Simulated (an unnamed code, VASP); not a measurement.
# Cross-check of GeCl2 between VASP and the unnamed code, part 2 of 3

Aim: how closely do two programs agree when they are given the same cell, functional and k mesh? The cell is generated by rule, not measured, and may not be a known phase. The cell is taken from a series of runs on this material, whose earlier steps may have relaxed, scaled, displaced or heated it; both programs get it as it stands.

VASP 6.6.1 and the unnamed code.

So far: The structure; the unnamed code: zone-centre phonons, LDA.

### 3. VASP: zone-centre phonons, LDA

Level of this step: LDA; plane waves and PAW (Ge_d, Cl); invented cell (VASP).

The same cell, functional (in two slightly different forms) and mesh now go to VASP, with its own data sets.

Lines of VASP's logs that name or quote its potential files are left out.

Input file INCAR:

```
SYSTEM = GeCl2
PREC = Accurate
ENCUT = 500
EDIFF = 1E-08
NELM = 120
ISMEAR = 0
SIGMA = 0.01
LREAL = .FALSE.
ALGO = Normal
GGA = CA
NBANDS = 20
LORBIT = 11
LWAVE = .FALSE.
LCHARG = .FALSE.
ISIF = 2
IBRION = 8
LEPSILON = .TRUE.
LASPH = .TRUE.
GGA_COMPAT = .FALSE.
EFERMI = MIDGAP
KPAR = 2
```

Input file POSCAR:

```
GeCl2
1.0
    0.0000000000      3.2066837373      3.2066837373
    3.2066837373      0.0000000000      3.2066837373
    3.2066837373      3.2066837373      0.0000000000
Ge Cl
1 2
Direct
    0.0000000000      0.0000000000      0.0000000000
    0.2500000000      0.2500000000      0.2500000000
    0.7500000000      0.7500000000      0.7500000000
```

Input file KPOINTS:

```
Automatic mesh
0
Gamma
8 8 8
0 0 0
```

The projector-augmented-wave data sets are Ge_d and Cl (LDA family, release 64).

The run is started by

```
$ mpirun -np 2 vasp_std
```

The log of the run:

```text
[banner, memory and clock lines left out]
running    2 mpi-ranks, on    1 nodes
 distrk:  each k-point on    1 cores,    2 groups
 distr:  one band on    1 cores,    1 groups

 POSCAR found type information on POSCAR GeCl
 POSCAR found :  2 types and       3 ions
 LDA part: xc-table for (Slater(with rela. corr.)+CA(PZ))
 , standard interpolation
 POSCAR, INCAR and KPOINTS ok, starting setup
 FFT: planning ... GRIDC
 FFT: planning ... GRID_SOFT
 FFT: planning ... GRID
 WAVECAR not read
 entering main loop
       N       E                     dE             d eps       ncg     rms          rms(c)
DAV:   1     0.235772701443E+03    0.23577E+03   -0.13370E+04  1368   0.251E+03
DAV:   2     0.192047246695E+02   -0.21657E+03   -0.20567E+03  1336   0.620E+02
DAV:   3    -0.109149197009E+02   -0.30120E+02   -0.29698E+02  1364   0.134E+02
DAV:   4    -0.121265538360E+02   -0.12116E+01   -0.12098E+01  1356   0.306E+01
DAV:   5    -0.121589265412E+02   -0.32373E-01   -0.32369E-01  1420   0.516E+00    0.608E+00
DAV:   6    -0.117129616562E+02    0.44596E+00   -0.11021E+00  1568   0.715E+00    0.364E+00
DAV:   7    -0.116913611401E+02    0.21601E-01   -0.20149E-01  1448   0.229E+00    0.183E+00
DAV:   8    -0.116895965662E+02    0.17646E-02   -0.35125E-02  1532   0.186E+00    0.257E-01
DAV:   9    -0.116883496511E+02    0.12469E-02   -0.56609E-03  1596   0.691E-01    0.688E-02
DAV:  10    -0.116884010112E+02   -0.51360E-04   -0.39570E-04  1312   0.121E-01    0.343E-02
DAV:  11    -0.116884075078E+02   -0.64966E-05   -0.17869E-05  1380   0.327E-02    0.189E-02
DAV:  12    -0.116884075139E+02   -0.61486E-08   -0.29181E-06  1380   0.249E-02    0.934E-03
DAV:  13    -0.116884074178E+02    0.96180E-07   -0.11487E-06  1504   0.123E-02    0.218E-03
DAV:  14    -0.116884074307E+02   -0.12912E-07   -0.12149E-07  1292   0.404E-03    0.444E-04
DAV:  15    -0.116884074308E+02   -0.14279E-09   -0.63788E-09   848   0.757E-04
   1 F= -.11688407E+02 E0= -.11688407E+02  d E =0.000000E+00
 Linear response reoptimize wavefunctions to high precision
DAV:   1    -0.116884074309E+02   -0.68667E-10   -0.12513E-09   820   0.357E-04
DAV:   2    -0.116884074309E+02   -0.10914E-10   -0.20894E-10   696   0.147E-04
 Linear response G [H, r] |phi>, progress :
  Direction:   1
       N       E                     dE             d eps       ncg     rms
RMM:   1    -0.446609370308E+02   -0.44661E+02    0.12266E+03  1334   0.608E+02
RMM:   2    -0.792169689791E+02   -0.34556E+02   -0.65833E+01  2432   0.412E+01
RMM:   3    -0.799102280245E+02   -0.69326E+00   -0.25319E+00  2554   0.883E+00
RMM:   4    -0.799183896671E+02   -0.81616E-02   -0.15701E-01  2603   0.183E+00
RMM:   5    -0.799186727363E+02   -0.28307E-03   -0.13843E-02  2645   0.474E-01
RMM:   6    -0.799186404036E+02    0.32333E-04   -0.20236E-03  2671   0.119E-01
RMM:   7    -0.799185306099E+02    0.10979E-03    0.10800E-03  2665   0.333E-02
RMM:   8    -0.799186864672E+02   -0.15586E-03   -0.78313E-04  2600   0.134E-02
RMM:   9    -0.799186173692E+02    0.69098E-04    0.30785E-04  2519   0.841E-03
RMM:  10    -0.799186200556E+02   -0.26864E-05    0.59644E-04  2433   0.720E-03
RMM:  11    -0.799186872229E+02   -0.67167E-04   -0.11847E-05  2418   0.691E-03
RMM:  12    -0.799185868400E+02    0.10038E-03    0.49612E-04  2365   0.687E-03
RMM:  13    -0.799186402641E+02   -0.53424E-04   -0.22273E-05  2282   0.684E-03
 Linear response G [H, r] |phi>, progress :
  Direction:   2
       N       E                     dE             d eps       ncg     rms
RMM:   1    -0.430515369551E+02   -0.43052E+02    0.12010E+03  1328   0.598E+02
RMM:   2    -0.743369801498E+02   -0.31285E+02   -0.66321E+01  2448   0.410E+01
RMM:   3    -0.750954706206E+02   -0.75849E+00   -0.21901E+00  2558   0.846E+00
RMM:   4    -0.751037177386E+02   -0.82471E-02   -0.14054E-01  2614   0.174E+00
RMM:   5    -0.751018516738E+02    0.18661E-02   -0.12947E-02  2636   0.440E-01
RMM:   6    -0.751017887665E+02    0.62907E-04   -0.18844E-03  2671   0.115E-01
RMM:   7    -0.751016859165E+02    0.10285E-03    0.64577E-04  2615   0.346E-02
RMM:   8    -0.751017556282E+02   -0.69712E-04   -0.24331E-04  2593   0.141E-02
RMM:   9    -0.751017988407E+02   -0.43213E-04    0.14343E-03  2531   0.840E-03
RMM:  10    -0.751018529229E+02   -0.54082E-04   -0.19512E-03  2442   0.677E-03
RMM:  11    -0.751018160524E+02    0.36871E-04   -0.23366E-03  2395   0.639E-03
RMM:  12    -0.751016834366E+02    0.13262E-03    0.83214E-04  2327   0.625E-03
RMM:  13    -0.751017140430E+02   -0.30606E-04    0.18722E-04  2228   0.629E-03
 Linear response G [H, r] |phi>, progress :
  Direction:   3
       N       E                     dE             d eps       ncg     rms
RMM:   1    -0.434302486980E+02   -0.43430E+02    0.11340E+03  1325   0.589E+02
RMM:   2    -0.768497129446E+02   -0.33419E+02   -0.68252E+01  2361   0.405E+01
RMM:   3    -0.774500114928E+02   -0.60030E+00   -0.22827E+00  2508   0.860E+00
[...]
RMM:   2    -0.105212017155E+01   -0.83695E+00   -0.26243E-01  2449   0.221E+00
RMM:   3    -0.105488825490E+01   -0.27681E-02   -0.12029E-02  2437   0.496E-01
RMM:   4    -0.105499450203E+01   -0.10625E-03   -0.99136E-04  2426   0.110E-01
RMM:   5    -0.105501069089E+01   -0.16189E-04   -0.89776E-05  2445   0.291E-02
RMM:   6    -0.105501149403E+01   -0.80314E-06   -0.81228E-06  2444   0.791E-03
[...]
change of polarisation eV/A/(eV/A) component  1 :     1.949     0.029    -0.001
 dielectric tensor                  component  1 :     6.347     0.079    -0.002
 Linear response to external field, progress :
  Direction:   2
       N       E                     dE             d eps       ncg     rms          rms(c)
RMM:   1    -0.242324029377E+00   -0.24232E+00    0.33227E+00  2851   0.174E+01
RMM:   2    -0.109430227007E+01   -0.85198E+00   -0.26673E-01  4919   0.217E+00    0.193E+00
RMM:   3    -0.101045382136E+01    0.83848E-01   -0.80449E-02  4609   0.150E+00    0.960E-01
RMM:   4    -0.102221552370E+01   -0.11762E-01   -0.81081E-02  5081   0.136E+00    0.235E-01
RMM:   5    -0.102967661578E+01   -0.74611E-02   -0.36083E-03  4968   0.360E-01    0.499E-02
RMM:   6    -0.103197712793E+01   -0.23005E-02   -0.40559E-04  5031   0.977E-02    0.167E-02
RMM:   7    -0.103221998492E+01   -0.24286E-03   -0.29648E-05  5074   0.260E-02    0.458E-03
RMM:   8    -0.103221157286E+01    0.84121E-05   -0.23423E-06  4875   0.616E-03    0.137E-03
RMM:   9    -0.103220191747E+01    0.96554E-05   -0.65248E-07  5279   0.265E-03    0.661E-04
RMM:  10    -0.103219371994E+01    0.81975E-05    0.94313E-07  5137   0.843E-04    0.821E-05
RMM:  11    -0.103219488287E+01   -0.11629E-05    0.53883E-07  4990   0.295E-04    0.532E-05
RMM:  12    -0.103219428662E+01    0.59625E-06   -0.93514E-08  4094   0.165E-04    0.621E-06
 change of polarisation eV/A/(eV/A) component  2 :     0.033     1.949     0.012
 dielectric tensor                  component  2 :     0.092     6.347     0.033
 Linear response to external field, progress :
  Direction:   3
       N       E                     dE             d eps       ncg     rms          rms(c)
RMM:   1    -0.242323313144E+00   -0.24232E+00    0.33227E+00  2850   0.175E+01
RMM:   2    -0.109430360448E+01   -0.85198E+00   -0.26657E-01  4920   0.217E+00    0.193E+00
RMM:   3    -0.101045675800E+01    0.83847E-01   -0.80453E-02  4609   0.150E+00    0.960E-01
RMM:   4    -0.102220774028E+01   -0.11751E-01   -0.81018E-02  5076   0.136E+00    0.235E-01
RMM:   5    -0.102968035359E+01   -0.74726E-02   -0.36031E-03  4970   0.360E-01    0.498E-02
RMM:   6    -0.103197760712E+01   -0.22973E-02   -0.40576E-04  5032   0.977E-02    0.167E-02
RMM:   7    -0.103221797257E+01   -0.24037E-03   -0.29439E-05  5075   0.259E-02    0.459E-03
RMM:   8    -0.103221016298E+01    0.78096E-05   -0.22670E-06  4866   0.610E-03    0.135E-03
RMM:   9    -0.103220024888E+01    0.99141E-05   -0.58181E-07  5276   0.263E-03    0.658E-04
RMM:  10    -0.103219222526E+01    0.80236E-05    0.43601E-07  5138   0.836E-04    0.829E-05
RMM:  11    -0.103219328930E+01   -0.10640E-05    0.48810E-07  4995   0.296E-04    0.525E-05
RMM:  12    -0.103219271360E+01    0.57570E-06    0.17978E-07  4079   0.166E-04    0.582E-06
 change of polarisation eV/A/(eV/A) component  3 :     0.005     0.035     1.949
 dielectric tensor                  component  3 :     0.013     0.096     6.347
 Linear response DOF=           2
 Linear response progress:
  Degree of freedom:   1/  2
       N       E                     dE             d eps       ncg     rms          rms(c)
RMM:   1    -0.192505765355E+00   -0.19251E+00    0.34008E+00  2766   0.392E+01
RMM:   2    -0.197920411987E+00   -0.54146E-02   -0.98424E-03  4316   0.665E-01    0.824E-02
RMM:   3    -0.197519757363E+00    0.40065E-03   -0.53756E-04  4560   0.176E-01    0.447E-02
RMM:   4    -0.197171228991E+00    0.34853E-03   -0.10203E-04  4795   0.740E-02    0.128E-02
RMM:   5    -0.197139101706E+00    0.32127E-04   -0.11937E-05  5105   0.261E-02    0.232E-03
RMM:   6    -0.197140828743E+00   -0.17270E-05   -0.20932E-06  5078   0.984E-03    0.665E-04
RMM:   7    -0.197144807196E+00   -0.39785E-05   -0.63799E-07  5136   0.431E-03    0.258E-04
RMM:   8    -0.197145280006E+00   -0.47281E-06   -0.12061E-07  5155   0.227E-03    0.982E-05
RMM:   9    -0.197146726941E+00   -0.14469E-05   -0.18774E-07  5211   0.123E-03    0.317E-05
RMM:  10    -0.197146864662E+00   -0.13772E-06   -0.33909E-07  5249   0.750E-04    0.169E-05
RMM:  11    -0.197147046214E+00   -0.18155E-06   -0.18798E-07  5275   0.482E-04    0.100E-05
RMM:  12    -0.197147300695E+00   -0.25448E-06   -0.15490E-07  5158   0.339E-04    0.117E-05
RMM:  13    -0.197147134758E+00    0.16594E-06   -0.36420E-08  5061   0.247E-04    0.118E-05
RMM:  14    -0.197147124807E+00    0.99505E-08   -0.10696E-07  5416   0.177E-04    0.161E-05
RMM:  15    -0.197147130211E+00   -0.54038E-08   -0.31762E-08  4719   0.134E-04    0.181E-05
 first order change of Fermi-energy   0.15880E-03
 force on displaced ion       1 direction 1 :   0.147   0.000   0.000
 Born effective charge ion    1 direction 1 :   4.081   0.000   0.000
 Linear response progress:
  Degree of freedom:   2/  2
       N       E                     dE             d eps       ncg     rms          rms(c)
RMM:   1    -0.194085560750E+00   -0.19409E+00    0.12101E-02  8322   0.221E+00
RMM:   2    -0.192820354564E+00    0.12652E-02   -0.72949E-03  6990   0.502E-01    0.847E-02
RMM:   3    -0.193244554299E+00   -0.42420E-03   -0.21599E-04  7434   0.912E-02    0.386E-02
RMM:   4    -0.193585715472E+00   -0.34116E-03   -0.40969E-05  7515   0.342E-02    0.763E-03
RMM:   5    -0.193584037567E+00    0.16779E-05   -0.78055E-07  7576   0.771E-03    0.360E-03
RMM:   6    -0.193570198795E+00    0.13839E-04    0.89030E-08  7318   0.296E-03    0.159E-03
RMM:   7    -0.193580073947E+00   -0.98752E-05   -0.12041E-08  7546   0.117E-03    0.524E-04
RMM:   8    -0.193577142455E+00    0.29315E-05    0.22145E-08  7638   0.364E-04    0.107E-04
RMM:   9    -0.193576480906E+00    0.66155E-06    0.62402E-08  7698   0.187E-04    0.223E-05
RMM:  10    -0.193576587294E+00   -0.10639E-06    0.10806E-07  7867   0.121E-04    0.184E-05
RMM:  11    -0.193576618418E+00   -0.31125E-07    0.33566E-07  7951   0.107E-04    0.369E-06
RMM:  12    -0.193576615908E+00    0.25097E-08    0.15696E-07  7877   0.999E-05    0.159E-06
RMM:  13    -0.193576620928E+00   -0.50194E-08    0.12461E-07  6453   0.979E-05    0.301E-07
RMM:  14    -0.193576619944E+00    0.98334E-09    0.12360E-07  5284   0.974E-05    0.124E-07
RMM:  15    -0.193576620609E+00   -0.66424E-09    0.14041E-07  5301   0.975E-05    0.810E-08
 first order change of Fermi-energy   0.15238E-06
 force on displaced ion       2 direction 1 :  -2.698   0.000   0.000
 Born effective charge ion    2 direction 1 :  -2.041   0.000   0.000
 Born effective charges drift removed
 Linear response finished
```

(Continued in part 3 of 3.)

[Lines on the potential files, build, host, timing and source positions are cut from VASP's logs without a mark.]

[Logs are printed without paths, hosts, clocks, repeated set-up lines and the standing remarks that a program may print on its own settings, such as how far it seeks lower states.]

[Hosts, paths, dates, database ids (printed as entryN), source tags and the programs' standing remarks are cut or masked in the printed files.]

[VASP runs that did not converge can be left out without a line of their own.]
